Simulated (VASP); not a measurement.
Calculation: PBEsol GGA, VASP's PBE PAW potentials (set 64) (plane waves; VASP 6.6.1).

Input for VASP

### POSCAR
```
CdS
1.0
  0.0000000000   2.6075651974   2.6075651974
  2.6075651974   0.0000000000   2.6075651974
  2.6075651974   2.6075651974   0.0000000000
Cd S
1 1
Cart
  0.0000000000   0.0000000000   0.0000000000
  1.3037825987   1.3037825987   1.3037825987
```

**INCAR**
```
SIGMA = 0.05   ! width (eV)
NSW = 40   ! most ionic steps
GGA = PS   ! PBEsol
LREAL = .False.   ! projection in real space or not
ISMEAR = 0   ! Gaussian
LWAVE = .False.
LCHARG = .False.
EDIFF = 1E-6   ! SCF stop (eV)
PREC = Accurate
NELM = 100   ! most electronic steps
PSTRESS = 450
ALGO = Normal   ! blocked Davidson
SYSTEM = CdS
IBRION = 2   ! conjugate gradients
EDIFFG = -0.02
ISIF = 3   ! ions, shape and volume
LASPH = .True.   ! aspherical one-centre terms
ENCUT = 500
LMAXMIX = 4   ! l cut-off of mixed one-centre charges
```

### KPOINTS
```
Automatic
0
Gamma
  9 9 9
0 0 0
```

POTCAR, in this order: Cd S (PBE.64 set). Program: vasp_std.

The run wrote:

File OSZICAR:
```
       N       E                     dE             d eps       ncg     rms          rms(c)
DAV:   1     0.116775464211E+03    0.11678E+03   -0.95197E+03   926   0.129E+03
DAV:   2    -0.174060893331E+01   -0.11852E+03   -0.11329E+03  1070   0.311E+02
DAV:   3    -0.592897198359E+01   -0.41884E+01   -0.41806E+01  1100   0.622E+01
DAV:   4    -0.595463927677E+01   -0.25667E-01   -0.25664E-01  1045   0.500E+00
DAV:   5    -0.595493247705E+01   -0.29320E-03   -0.29320E-03  1050   0.521E-01    0.181E+01
DAV:   6    -0.538890940310E+01    0.56602E+00   -0.10922E+00  1375   0.200E+01    0.127E+01
DAV:   7    -0.535123629505E+01    0.37673E-01   -0.39846E-01   960   0.570E+00    0.397E+00
DAV:   8    -0.534620800518E+01    0.50283E-02   -0.50259E-02   985   0.380E+00    0.616E-01
DAV:   9    -0.534570339430E+01    0.50461E-03   -0.54077E-03  1035   0.130E+00    0.106E-01
DAV:  10    -0.534570584616E+01   -0.24519E-05   -0.25248E-04   995   0.287E-01    0.500E-02
DAV:  11    -0.534571815053E+01   -0.12304E-04   -0.28994E-05  1000   0.516E-02    0.133E-02
DAV:  12    -0.534571810009E+01    0.50431E-07   -0.37703E-06  1045   0.386E-02
   1 F= 0.46137800E+01 E0= 0.46137800E+01  d E =0.461378E+01
```

File OUTCAR:
```
------------------------ aborting loop because EDIFF is reached ----------------------------------------
  FORCE on cell =-STRESS in cart. coord.  units (eV):
  Direction    XX          YY          ZZ          XY          YZ          ZX
  --------------------------------------------------------------------------------------
  Total        9.9915454      9.9915454      9.9915454      0.0000000      0.0000000     -0.0000000
  in kB      451.4479932    451.4479932    451.4479932      0.0000000      0.0000000     -0.0000000
  external PRESSURE =       1.4479932 kB  Pullay stress =     450.0000000 kB
  volume of cell :       35.46
      direct lattice vectors                 reciprocal lattice vectors
     0.000000000  2.607565197  2.607565197    -0.191749760  0.191749760  0.191749760
     2.607565197  0.000000000  2.607565197     0.191749760 -0.191749760  0.191749760
     2.607565197  2.607565197  0.000000000     0.191749760  0.191749760 -0.191749760
  FREE ENERGIE OF THE ION-ELECTRON SYSTEM (eV)
  ---------------------------------------------------
  free  energy   TOTEN  =        -5.3457181001 eV

  energy  without entropy=       -5.3457181001  energy(sigma->0) =       -5.34571810
  enthalpy is  TOTEN    =         4.6137800428 eV   P V=        9.9594981429

 reached required accuracy - stopping structural energy minimisation
```
(Selected blocks of OUTCAR.)

OUTCAR:
```
 val. band max:        4.8748154998   @ k =   0.0000   0.0000   0.0000

 cond. band min:       6.4633665135   @ k =   0.0000   0.0000   0.0000


 Fermi energy:         5.1490238758

 k-point     1 :       0.0000    0.0000    0.0000
  band No.  band energies     occupation
      1     -10.2929      2.00000
      2      -4.9378      2.00000
      3      -4.9378      2.00000
      4      -4.9378      2.00000
      5      -3.8441      2.00000
      6      -3.8441      2.00000
      7       4.8748      2.00000
      8       4.8748      2.00000
      9       4.8748      2.00000
     10       6.4634      0.00000
     11      10.8915      0.00000
     12      10.8915      0.00000
     13      10.8915      0.00000

 k-point     2 :       0.1111    0.0000    0.0000
  band No.  band energies     occupation
      1     -10.1960      2.00000
      2      -4.9001      2.00000
      3      -4.8992      2.00000
      4      -4.8992      2.00000
      5      -3.8484      2.00000
      6      -3.8484      2.00000
      7       3.7558      2.00000
      8       4.6858      2.00000
      9       4.6858      2.00000
     10       7.2077      0.00000
     11      10.7935      0.00000
     12      11.1442      0.00000
     13      11.1442      0.00000

 k-point     3 :       0.2222    0.0000    0.0000
  band No.  band energies     occupation
      1      -9.9475      2.00000
      2      -4.8095      2.00000
      3      -4.8095      2.00000
      4      -4.7248      2.00000
      5      -3.8444      2.00000
      6      -3.8444      2.00000
      7       1.8759      2.00000
      8       4.2466      2.00000
      9       4.2466      2.00000
     10       7.9144      0.00000
     11      11.0351      0.00000
     12      11.5718      0.00000
     13      11.5718      0.00000

 k-point     4 :       0.3333    0.0000    0.0000
  band No.  band energies     occupation
      1      -9.6635      2.00000
      2      -4.7282      2.00000
      3      -4.7282      2.00000
...
```

The compound is CdS in the zinc blende structure, a metastable form at ambient pressure, where wurtzite is the usual one. It was relaxed first under an external pressure of 45 GPa. Zinc blende is hypothetical there: real CdS turns to the denser rock salt structure at far lower pressure, but the relaxation keeps the symmetry it starts from.
